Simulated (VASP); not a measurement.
VASP runs on Os (atoms displaced from the space group 194 structure) share one base input (PBE GGA, plane waves, VASP's PBE PAW potentials (set 64)) and change the settings named in each case.

File POSCAR:
```
Os
1
    2.7230030000     0.0000000000     0.0000000000
   -1.3615020000     2.3581900000     0.0000000000
    0.0000000000     0.0000000000     8.7612800000
Os
4
Direct
 -0.0128760000  -0.0135480000  -0.0002550000
  0.0344390000   0.0169210000   0.4971350000
  0.3516310000   0.6785570000   0.2526080000
  0.6268060000   0.3180700000   0.7505120000
```

KPOINTS:
```
Automatic mesh
0
G
 11 11 3
```

INCAR:
```
# general
SYSTEM   =  Os
PREC     =  Accurate
ENCUT    =  300
LREAL    =  .FALSE.
LASPH    =  .TRUE.

# electronic loop
EDIFF    =  1E-6
NELM     =  100
ALGO     =  Normal
LMAXMIX  =  6

# smearing
ISMEAR   =  0
SIGMA    =  0.1

# functional
GGA      =  PE

# ions
ISIF     =  2

# output
LWAVE    =  .FALSE.
LCHARG   =  .FALSE.
```

POTCAR, in this order: Os (PBE.64 set). Program: vasp_std.

```json
[
 {"change": "base run", "E(σ→0) (eV/atom)": "-11.1132", "pressure (GPa)": "6.59", "largest force (eV/Å)": "0.815", "−TS (eV)": "-0.0198"},
 {"change": "EDIFF = 1E-09, ENCUT = 420, KPOINTS 15×15×5 Γ-centred mesh", "E(σ→0) (eV/atom)": "-11.1210", "pressure (GPa)": "8.35", "largest force (eV/Å)": "0.913", "−TS (eV)": "-0.0158"},
 {"change": "ENCUT = 210, ISMEAR = 1, SIGMA = 0.5, KPOINTS 4×4×4 Γ-centred mesh shifted by (0.5, 0.5, 0.5)", "E(σ→0) (eV/atom)": "-11.1243", "pressure (GPa)": "-3.03", "largest force (eV/Å)": "0.961", "−TS (eV)": "0.0236"},
 {"change": "EDIFF = 1E-04, ENCUT = 180, KPOINTS 3×3×3 Γ-centred mesh", "E(σ→0) (eV/atom)": "-10.4380", "pressure (GPa)": "-27.61", "largest force (eV/Å)": "1.127", "−TS (eV)": "-0.0416"},
 {"change": "EDIFF = 1E-03, ENCUT = 180, GGA removed, KPOINTS 1×1×1 Γ-centred mesh shifted by (0.5, 0.5, 0.5), POTCAR Os (LDA.64 set)", "E(σ→0) (eV/atom)": "-8.4542", "pressure (GPa)": "-9.42", "largest force (eV/Å)": "1.131", "−TS (eV)": "-0.1451"},
 {"change": "EDIFF = 1E-03, ENCUT = 240, KPOINTS 2×2×2 Γ-centred mesh", "E(σ→0) (eV/atom)": "-9.9894", "pressure (GPa)": "16.92", "largest force (eV/Å)": "1.073", "−TS (eV)": "-0.0449"},
 {"change": "ENCUT = 150, SIGMA = 0.5, KPOINTS 4×4×4 Γ-centred mesh", "E(σ→0) (eV/atom)": "-11.6005", "pressure (GPa)": "-98.76", "largest force (eV/Å)": "0.967", "−TS (eV)": "-0.5334"}
]
```
 Energies of different potentials or functionals have different zeros.  Unless said otherwise, spin-orbit coupling is left out, though it shifts the bands of the heavy elements here. At 300 eV the pressure can carry a Pulay error.

Left out are runs that ran out of time, are held back, or changed the cell or the kind of run, fixed moments of cells without a moment, rows past the twelfth, gaps on odd meshes, pressures of charged cells and columns that move by less than the noise.

The structure was generated: Os was put into an ordered model structure, which need not be its known phase. The cell was not relaxed at this level, its atoms were moved at random. VASP warned that the highest band is occupied, so more bands are needed.
